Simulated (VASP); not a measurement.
CsI (CsCl type) is relaxed at rising pressure, each step from the one before. Symmetry mostly holds the structure type, and other phases were not tried. The mesh follows the cell, and a change of mesh leaves a small step in the series.

Here is the system:

```cif
data_CsI
_chemical_formula_sum 'Cs1 I1'
_space_group_name_H-M_alt 'P 1'
_space_group_IT_number 1
_cell_length_a 4.66878
_cell_length_b 4.66878
_cell_length_c 4.66878
_cell_angle_alpha 90.000
_cell_angle_beta 90.000
_cell_angle_gamma 90.000
loop_
_space_group_symop_operation_xyz
  'x, y, z'
loop_
_atom_site_label
_atom_site_type_symbol
_atom_site_fract_x
_atom_site_fract_y
_atom_site_fract_z
_atom_site_occupancy
Cs1 Cs 0.00000 0.00000 0.00000 1
I1 I 0.50000 0.50000 0.50000 1
```

Method: PBE GGA, VASP's PBE PAW potentials (set 64) (plane waves; VASP 6.6.1). Run with 500 eV cut-off, 6×6×6 Γ-centred mesh, Gaussian smearing of 0.050 eV, potentials Cs_sv I.

Unless said otherwise, spin-orbit coupling is left out, though it shifts the bands of the heavy elements here.

```json
[
 {"P (GPa)": "0", "V (Å³/atom)": "50.88", "H − H(0) (eV/atom)": "0.000", "space group": "Pm-3m", "gap on the mesh (eV)": "3.67", "k-mesh": "6×6×6"},
 {"P (GPa)": "5", "V (Å³/atom)": "39.30", "H − H(0) (eV/atom)": "1.366", "space group": "Pm-3m", "gap on the mesh (eV)": "3.80", "k-mesh": "6×6×6"},
 {"P (GPa)": "10", "V (Å³/atom)": "34.74", "H − H(0) (eV/atom)": "2.513", "space group": "Pm-3m", "gap on the mesh (eV)": "3.39", "k-mesh": "7×7×7"},
 {"P (GPa)": "20", "V (Å³/atom)": "30.01", "H − H(0) (eV/atom)": "4.517", "space group": "Pm-3m", "gap on the mesh (eV)": "2.68", "k-mesh": "7×7×7"},
 {"P (GPa)": "30", "V (Å³/atom)": "27.25", "H − H(0) (eV/atom)": "6.296", "space group": "Pm-3m", "gap on the mesh (eV)": "2.08", "k-mesh": "7×7×7"},
 {"P (GPa)": "45", "V (Å³/atom)": "24.55", "H − H(0) (eV/atom)": "8.711", "space group": "Pm-3m", "gap on the mesh (eV)": "1.29", "k-mesh": "7×7×7"}
]
```

Pressures at which the relaxation failed are left out.

The compound is CsI in the CsCl type structure.
